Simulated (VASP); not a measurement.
Given:

```
HgSe
1.0
    0.00000     3.08244     2.97222
    3.10005     0.00000     2.97222
    3.10005     3.08244     0.00000
Hg Se
1 1
Direct
  0.00000   0.00000   0.00000
  0.23716   0.26284   0.26284
```

Computed with PBE GGA, VASP's PBE PAW potentials (set 64) (plane waves; VASP). Settings: 400 eV cut-off, 7×7×7 Γ-centred mesh, Gaussian smearing of 0.050 eV, potentials Hg Se.

**Question.** Give the stress tensor in GPa (positive for a compressed cell).

**Answer.** 
```
 4.08   0.00   0.00
 0.00   4.34  -1.49
 0.00  -1.49   4.62
```
The pressure is its mean diagonal, 4.35 GPa.

The compound is HgSe in the zinc blende structure. The cell was not relaxed at this level, atoms are displaced from their ideal sites.
